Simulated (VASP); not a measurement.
These are r2SCAN meta-GGA, VASP's PBE PAW potentials (set 64) (plane waves; VASP) values and carry that method's errors.

VASP ran on this input.

**INCAR**
```
# general
SYSTEM  = GaP
PREC    = Accurate
ENCUT   = 480   # plane-wave cut-off (eV)
LREAL   = .FALSE.
LASPH   = .TRUE.   # aspherical one-centre terms

# electronic loop
EDIFF   = 1E-6   # SCF stop (eV)
NELM    = 100   # most electronic steps
ALGO    = Normal   # blocked Davidson
LMAXMIX = 4   # l cut-off of mixed one-centre charges
LMIXTAU = .TRUE.

# smearing
ISMEAR  = 0   # Gaussian
SIGMA   = 0.05   # width (eV)

# functional
METAGGA = R2SCAN

# ions
IBRION  = 2   # conjugate gradients
NSW     = 60
ISIF    = 3   # ions, shape and volume
EDIFFG  = -0.01

# output
LWAVE   = .FALSE.
LCHARG  = .FALSE.
```

POSCAR:
```
GaP
1
    0.0000000000     2.7250000000     2.7250000000
    2.7250000000     0.0000000000     2.7250000000
    2.7250000000     2.7250000000     0.0000000000
Ga P
1 1
Direct
  0.0000000000   0.0000000000   0.0000000000
  0.7500000000   0.7500000000   0.7500000000
```

KPOINTS:
```
Automatic mesh
0
Gamma
8 8 8
0 0 0
```

POTCAR, in this order: Ga_d P (PBE.64 set). Program: vasp_std.

Q: What does the run give for the energy per atom (σ→0)?

A: 
```
Item                             Value
---------------------  ---------------
energy per atom (σ→0)  -10.731 eV/atom
```

### OSZICAR
```
...
DAV:  11    -0.214620402373E+02   -0.45097E-02   -0.53548E-03   929   0.634E-01    0.488E-02
DAV:  12    -0.214614194002E+02    0.62084E-03   -0.59391E-04   854   0.226E-01    0.654E-02
DAV:  13    -0.214624161835E+02   -0.99678E-03   -0.76462E-04   779   0.330E-01    0.249E-02
DAV:  14    -0.214624359889E+02   -0.19805E-04   -0.24474E-05   944   0.494E-02    0.282E-02
DAV:  15    -0.214624332491E+02    0.27398E-05   -0.93855E-06   789   0.415E-02    0.245E-02
DAV:  16    -0.214624443747E+02   -0.11126E-04   -0.61810E-06   759   0.351E-02    0.455E-03
DAV:  17    -0.214624447558E+02   -0.38105E-06   -0.85561E-07   612   0.101E-02
   1 F= -.21462445E+02 E0= -.21462445E+02  d E =-.214624E+02
```

The compound is GaP in the zinc blende structure. The relaxation of ions and cell stopped at its first step, since the starting structure already met the stopping criterion.
